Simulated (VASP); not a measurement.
Wanted: the native input for a VASP 6.6.1 run.

* Task: single point
* Functional: PBE
* Potentials or basis: VASP PAW PBE potentials, release 64 (Ru_pv, V_sv, N)
* Cutoff: 520 eV
* k mesh: 5 × 5 × 5
* Occupations: fermi-dirac, width 0.1 eV
* Spin: no spin polarisation
* Dipole correction: no
* Further INCAR settings: ALGO = Normal; EDIFF = 1e-06; NBANDS = 37

The structure of V3RuN lies in POSCAR:

```
V3RuN
1.0
    3.9132646533      0.0000000000      0.0000000000
    0.0000000000      3.9132646533      0.0000000000
    0.0000000000      0.0000000000      3.9132646533
Ru V N
1 3 1
Direct
    0.0000000000      0.0000000000      0.0000000000
    0.0000000000      0.5000000000      0.5000000000
    0.5000000000      0.0000000000      0.5000000000
    0.5000000000      0.5000000000      0.0000000000
    0.5000000000      0.5000000000      0.5000000000
```

The cell was built by a generator and needn't be a form met in nature.

These files were run (other wordings do the same):

INCAR

```
SYSTEM = V3RuN
PREC = Accurate ; ENCUT = 520
EDIFF = 1E-6 ; ISMEAR = -1
SIGMA = 0.1 ; LREAL = .FALSE.
LASPH = .TRUE. ; NELM = 100
ALGO = Normal ; ISIF = 2
LWAVE = .FALSE. ; LCHARG = .TRUE.
GGA = PE ; LELF = .TRUE.
LVHAR = .TRUE. ; NBANDS = 37
```

KPOINTS

```
regular mesh
0
G
  5 5 5
  0 0 0
```

Potentials or basis: VASP PAW PBE potentials, release 64 (Ru_pv, V_sv, N).

Run with:

```sh
$ cat potpaw_PBE.64/Ru_pv/POTCAR potpaw_PBE.64/V_sv/POTCAR potpaw_PBE.64/N/POTCAR > POTCAR
$ mpirun -np 1 vasp_std > vasp.out
```

Results of the run:

```
Pressure               : 0.5 GPa
Band gap on the k mesh : none (metal or under the smearing width)
```

Caveat: the run has no spin polarisation.

Wall time 15 s on 1 thread of Intel(R) Xeon(R) 6975P-C (Granite Rapids), with other jobs on the host, peak memory 0.17 GiB.
